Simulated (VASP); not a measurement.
# GaSb (F-43m) in VASP: notebook

Runs on GaSb. Level: HSE06. Tasks: single point.

All numbers are computed with VASP 6.6.1; they aren't measurements. Logs are shortened: lines on timing, memory, paths and dates and some standing lists are left out, and cuts for length are marked.

## (1) The cell of the first run

The structure is cubic, space group F-43m (No. 216). The conventional cell has a = 5.987 Å, b = 5.987 Å, c = 5.987 Å, α = 90.00°, β = 90.00°, γ = 90.00°. Sb (site symmetry -43m) has 4 Ga at 2.59 Å within 3.4 Å. Within 3.4 Å of Ga (site symmetry -43m) lie 4 Sb at 2.59 Å.

## (2) Single point, HSE06

File POSCAR:

```
GaSb
1.0
    0.0000000000      2.9936610028      2.9936610028
    2.9936610028      0.0000000000      2.9936610028
    2.9936610028      2.9936610028      0.0000000000
Sb Ga
1 1
Direct
    0.7500000000      0.7500000000      0.7500000000
    0.0000000000      0.0000000000      0.0000000000
```

File INCAR.step1:

```
SYSTEM = GaSb
PREC = Accurate
ENCUT = 520
EDIFF = 1E-5
ISMEAR = -1
SIGMA = 0.02
LREAL = .FALSE.
LASPH = .TRUE.
NELM = 60
ALGO = Normal
ISIF = 2
LWAVE = .TRUE.
LCHARG = .FALSE.
GGA = PE
NBANDS = 16
LUSENCCL = .FALSE.
```

File INCAR.step2:

```
SYSTEM = GaSb
PREC = Accurate
ENCUT = 520
EDIFF = 1E-6
ISMEAR = -1
SIGMA = 0.02
LREAL = .FALSE.
LASPH = .TRUE.
NELM = 60
ALGO = Normal
ISIF = 2
LWAVE = .FALSE.
LCHARG = .FALSE.
GGA = PE
LHFCALC = .TRUE.
HFSCREEN = 0.2079
PRECFOCK = Normal
ISTART = 1
NBANDS = 16
LUSENCCL = .FALSE.
```

File KPOINTS:

```
regular mesh
0
G
  5 5 5
  0 0 0
```

Potentials or basis: VASP PAW PBE potentials, release 64 (Sb, Ga_d).

Launch:

```sh
$ cat potpaw_PBE.64/Sb/POTCAR potpaw_PBE.64/Ga_d/POTCAR > POTCAR
$ cp INCAR.step1 INCAR
$ mpirun -np 1 vasp_std > vasp.out
$ cp INCAR.step2 INCAR
$ mpirun -np 1 vasp_std > vasp.out
```

OUTCAR:

```text
SYSTEM = GaSb
   PREC = Accurate
   ENCUT = 520
   EDIFF = 1E-6
   ISMEAR = -1
   LREAL = .FALSE.
   LASPH = .TRUE.
   NELM = 60
   ISIF = 2
   GGA = PE
   LHFCALC = .TRUE.
   HFSCREEN = 0.2079
   PRECFOCK = Normal
   ISTART = 1

 ion  position               nearest neighbor table
   1  0.750  0.750  0.750-   2 2.59   2 2.59   2 2.59   2 2.59
   2  0.000  0.000  0.000-   1 2.59   1 2.59   1 2.59   1 2.59

  LATTYP: Found a face centered cubic cell.
 ALAT       =     5.9873220056

  Lattice vectors:

 A1 = (   0.0000000000,   2.9936610028,   2.9936610028)
 A2 = (   2.9936610028,   0.0000000000,   2.9936610028)
 A3 = (   2.9936610028,   2.9936610028,   0.0000000000)

Analysis of symmetry for initial positions (statically):
=====================================================================
 Subroutine PRICEL returns:
 Original cell was already a primitive cell.

 Routine SETGRP: Setting up the symmetry group for a
 face centered cubic supercell.

 Subroutine GETGRP returns: Found 24 space group operations
 (whereof 24 operations were pure point group operations)
 out of a pool of 48 trial point group operations.

The static configuration has the point symmetry T_d .

Analysis of symmetry for dynamics (positions and initial velocities):
=====================================================================
 Subroutine PRICEL returns:
 Original cell was already a primitive cell.

 Routine SETGRP: Setting up the symmetry group for a
 face centered cubic supercell.

 Subroutine GETGRP returns: Found 24 space group operations
 (whereof 24 operations were pure point group operations)
 out of a pool of 48 trial point group operations.

The dynamic configuration has the point symmetry T_d .

 Subroutine INISYM returns: Found 24 space group operations
 (whereof 24 operations are pure point group operations),
 and found     1 'primitive' translations

----------------------------------------------------------------------------------------

                                     Primitive cell

  volume of cell :      53.6584

  direct lattice vectors                    reciprocal lattice vectors
     0.000000000  2.993661003  2.993661003    -0.167019579  0.167019579  0.167019579
     2.993661003  0.000000000  2.993661003     0.167019579 -0.167019579  0.167019579
     2.993661003  2.993661003  0.000000000     0.167019579  0.167019579 -0.167019579

  length of vectors
     4.233675991  4.233675991  4.233675991     0.289286396  0.289286396  0.289286396

  position of ions in fractional coordinates (direct lattice)
     0.750000000  0.750000000  0.750000000
     0.000000000  0.000000000  0.000000000

  ion indices of the primitive-cell ions
   primitive index   ion index
                 1           1
                 2           2

----------------------------------------------------------------------------------------

 KPOINTS: regular mesh

Automatic generation of k-mesh.
 Grid dimensions read from file:
 generate k-points for:    5    5    5

 Generating k-lattice:

  Cartesian coordinates                     Fractional coordinates (reciprocal lattice)
    -0.033403916  0.033403916  0.033403916     0.200000000  0.000000000  0.000000000
     0.033403916 -0.033403916  0.033403916     0.000000000  0.200000000  0.000000000
     0.033403916  0.033403916 -0.033403916     0.000000000  0.000000000  0.200000000

  Length of vectors
     0.057857279  0.057857279  0.057857279

  Shift w.r.t. Gamma in fractional coordinates (k-lattice)
     0.000000000  0.000000000  0.000000000

 Subroutine IBZKPT returns following result:
 ===========================================

 Found     10 irreducible k-points:

 Following reciprocal coordinates:
            Coordinates               Weight
  0.000000  0.000000  0.000000      1.000000
  0.200000  0.000000  0.000000      8.000000
  0.400000  0.000000  0.000000      8.000000
  0.200000  0.200000  0.000000      6.000000
  0.400000  0.200000  0.000000     24.000000
 -0.400000  0.200000  0.000000     24.000000
 -0.200000  0.200000  0.000000     12.000000
  0.400000  0.400000  0.000000      6.000000
 -0.400000  0.400000  0.000000     12.000000
 -0.400000  0.400000  0.200000     24.000000
   k-points           NKPTS =     10   k-points in BZ     NKDIM =    125   number of bands    NBANDS=     16
   number of dos      NEDOS =    301   number of ions     NIONS =      2
   total plane-waves  NPLWV =  32768
   dimension x,y,z NGX =    32 NGY =   32 NGZ =   32
   dimension x,y,z NGXF=    64 NGYF=   64 NGZF=   64
   ions per type =               1   1
   NGX,Y,Z   is equivalent  to a cutoff of  12.57, 12.57, 12.57 a.u.
   NGXF,Y,Z  is equivalent  to a cutoff of  25.13, 25.13, 25.13 a.u.
 SYSTEM =  GaSb
   PREC   = accura    normal or accurate (medium, high low for compatibility)
   ISTART =      1    job   : 0-new  1-cont  2-samecut
   ICHARG =      0    charge: 1-file 2-atom 10-const
   ISPIN  =      1    spin polarized calculation?
   LNONCOLLINEAR =      F non collinear calculations
   LSORBIT =      F    spin-orbit coupling
   LASPH  =      T    aspherical Exc in radial PAW
   ENCUT  =  520.0 eV  38.22 Ry    6.18 a.u.   7.87  7.87  7.87*2*pi/ulx,y,z
   NELM   =     60;   NELMIN=  2; NELMDL=  0     # of ELM steps
   EDIFF  = 0.1E-05   stopping-criterion for ELM
   LREAL  =      F    real-space projection
   EDIFFG = 0.1E-04   stopping-criterion for IOM
   NSW    =      0    number of steps for IOM
   IBRION =     -1    ionic relax: 0-MD 1-quasi-New 2-CG
   NFREE  =      0    steps in history (QN), initial steepest desc. (CG)
   ISIF   =      2    stress and relaxation
   ISYM   =      3    0-nonsym 1-usesym 2-fastsym
   POTIM  = 0.5000    time-step for ionic-motion
   TEBEG  =    0.0;   TEEND  =   0.0 temperature during run
   PSTRESS=    0.0 pullay stress
   NELECT =      18.0000    total number of electrons
   NUPDOWN=      -1.0000    fix difference up-down
   EMIN   =  10.00;   EMAX   =-10.00  energy-range for DOS
   EFERMI =   0.00;   METHOD = LEGACY
   ISMEAR =    -1;   SIGMA  =   0.02  broadening in eV -4-tet -1-fermi 0-gaus
   EFERMI_NEDOS =   21; number of points for ismear=-14 and -15
   IALGO  =     38    algorithm
   IMIX   =      1    mixing-type and parameters
     AMIX     =   0.40;   BMIX     =  1.00
     AMIX_MAG =   1.60;   BMIX_MAG =  1.00
  volume/ion in A,a.u.               =      26.83       181.05
  Fermi-wavevector in a.u.,A,eV,Ry     =   1.137504  2.149571 17.604796  1.293916
  Thomas-Fermi vector in A             =   2.274209
   LORBIT       =      0    0 simple, 1 ext, 2 COOP (PROOUT), +10 PAW based schemes
   GGA     = PE    functional components
   LHFCALC =     T    Hartree Fock is set to
   PRECFOCK=normal    Normal, Fast or Accurate (Low or Medium for compatibility)
   ENCUT4O =  -1.0   cutoff for four orbital integrals eV
   NKREDX  =     1    reduce k-point grid by
   NKREDY  =     1    reduce k-point grid by
   NKREDZ  =     1    reduce k-point grid by
   AEXX    =    0.2500 exact exchange contribution
   HFSCREEN=    0.2079 screening length (either q_TF or 0.3 A-1)
   HFSCREENC=   0.2079 screening length for correlation (either q_TF or 0.3 A-1)
   ENCUTFOCK=  -1.0 apply spherical cutoff to Coloumb kernel
   IVDW    =     0    specifies the selected vdW correction
   LEPSILON=     F    determine dielectric tensor
   LRPA    =     F    only Hartree local field effects (RPA)
 non-spin polarized calculation
  energy-cutoff  :      520.00
  volume of cell :       53.66
 maximum number of plane-waves:      1459
  NGX = 24; NGY = 24; NGZ = 24

 number of electron      18.0000010 magnetization

 Free energy of the ion-electron system (eV)
  ---------------------------------------------------
  ext. energy  EPLUGINS =         0.00000000
  ---------------------------------------------------
  free energy    TOTEN  =        -8.84357412 eV

  energy without entropy =       -8.84357412  energy(sigma->0) =       -8.84357412

 E-fermi :   5.5749     XC(G=0):  -7.7982

 val. band max:        5.1546350058   @ k =   0.0000   0.0000   0.0000
 cond. band min:       6.4791047841   @ k =   0.4000   0.0000   0.0000
 fundamental gap:      1.3244697783
 Fermi energy:         5.5749449169

 k-point     1 :       0.0000    0.0000    0.0000
  band No.  band energies     occupation
      1     -12.6152      2.00000
      2     -12.6152      2.00000
      3     -12.6152      2.00000
      4     -12.5530      2.00000
      5     -12.5530      2.00000
      6      -7.8934      2.00000
[... 8 lines left out ...]
     15      14.7425      0.00000
     16      14.7425      0.00000

 k-point     2 :       0.2000    0.0000    0.0000
  band No.  band energies     occupation
      1     -12.6234      2.00000
      2     -12.6104      2.00000
      3     -12.6104      2.00000
      4     -12.5535      2.00000
      5     -12.5535      2.00000
      6      -7.4164      2.00000
[... 8 lines left out ...]
     15      13.5581      0.00000
     16      13.5581      0.00000

 k-point     3 :       0.4000    0.0000    0.0000
  band No.  band energies     occupation
      1     -12.6367      2.00000
      2     -12.6036      2.00000
      3     -12.6036      2.00000
      4     -12.5534      2.00000
      5     -12.5534      2.00000
      6      -6.2415      2.00000
[... 8 lines left out ...]
     15      15.1145      0.00000
     16      15.1145      0.00000

 k-point     4 :       0.2000    0.2000    0.0000
  band No.  band energies     occupation
      1     -12.6310      2.00000
      2     -12.6056      2.00000
      3     -12.6056      2.00000
      4     -12.5569      2.00000
      5     -12.5516      2.00000
      6      -7.2515      2.00000
[... 8 lines left out ...]
     15      14.4962      0.00000
     16      15.3047      0.00000
[... 58 lines left out ...]
 k-point     8 :       0.4000    0.4000    0.0000
  band No.  band energies     occupation
      1     -12.6540      2.00000
      2     -12.5895      2.00000
      3     -12.5895      2.00000
      4     -12.5652      2.00000
      5     -12.5493      2.00000
      6      -5.5199      2.00000
[... 8 lines left out ...]
     15      16.9714      0.00000
     16      18.1259      0.00000

 k-point     9 :      -0.4000    0.4000    0.0000
  band No.  band energies     occupation
      1     -12.6531      2.00000
      2     -12.5910      2.00000
      3     -12.5893      2.00000
      4     -12.5631      2.00000
      5     -12.5508      2.00000
      6      -4.8955      2.00000
[... 8 lines left out ...]
     15      15.5209      0.00000
     16      18.9323      0.00000

 k-point    10 :      -0.4000    0.4000    0.2000
  band No.  band energies     occupation
      1     -12.6484      2.00000
      2     -12.5962      2.00000
      3     -12.5911      2.00000
      4     -12.5600      2.00000
      5     -12.5524      2.00000
      6      -5.2439      2.00000
[... 8 lines left out ...]
     15      15.8920      0.00000
     16      18.5142      0.00000

------------------------ aborting loop because EDIFF is reached ----------------------------------------

  FORCE on cell =-STRESS in cart. coord.  units (eV):
  Direction    XX          YY          ZZ          XY          YZ          ZX
  --------------------------------------------------------------------------------------
  -------------------------------------------------------------------------------------
  Total        1.4454969      1.4454969      1.4454969      0.0000000      0.0000000     -0.0000000
  in kB       43.1608408     43.1608408     43.1608408      0.0000000      0.0000000     -0.0000000
  external PRESSURE =      43.1608408 kB  Pullay stress =       0.0000000 kB

 VOLUME and BASIS-vectors are now :
 -----------------------------------------------------------------------------
  energy-cutoff  :      520.00
  volume of cell :       53.66
      direct lattice vectors                 reciprocal lattice vectors
     0.000000000  2.993661003  2.993661003    -0.167019579  0.167019579  0.167019579
     2.993661003  0.000000000  2.993661003     0.167019579 -0.167019579  0.167019579
     2.993661003  2.993661003  0.000000000     0.167019579  0.167019579 -0.167019579

 POSITION                                       TOTAL-FORCE (eV/Angst)
 -----------------------------------------------------------------------------------
      4.49049      4.49049      4.49049        -0.000000      0.000000     -0.000000
      0.00000      0.00000      0.00000         0.000000     -0.000000      0.000000
 -----------------------------------------------------------------------------------
    total drift:                                0.000070      0.000066      0.000042

  FREE ENERGIE OF THE ION-ELECTRON SYSTEM (eV)
  ---------------------------------------------------
  free  energy   TOTEN  =        -8.8435741196 eV

  energy  without entropy=       -8.8435741196  energy(sigma->0) =       -8.84357412
```

Wall time 2.2 min (1 × NVIDIA H100 80GB with 1 thread of AMD EPYC 7R13 (Zen 3), shared host); peak memory 1.2 GiB.

Results:

```yaml
Free_energy: -8.8436 eV
Pressure: 4.3 GPa
Band_gap_on_the_k_mesh: 1.32 eV (least direct gap 1.41 eV)
```

Levels at points of the mesh, in eV from the valence-band top:
| k point | band 6 | band 7 | band 8 | band 9 | band 10 | band 11 | band 12 | band 13 |
| --- | --- | --- | --- | --- | --- | --- | --- | --- |
| (0.00, 0.00, 0.00) | -13.05 | 0.00 | 0.00 | 0.00 | 1.41 | 3.47 | 3.47 | 3.47 |

Caveat: the cell stands under pressure; the PAW data sets were made with another functional, which shifts forces and pressure a little; spin-orbit coupling is left out, which moves the levels of the heavy elements; an odd mesh through Γ misses points on the zone boundary, where band edges can lie.

(Continued in part 2 of 2.)
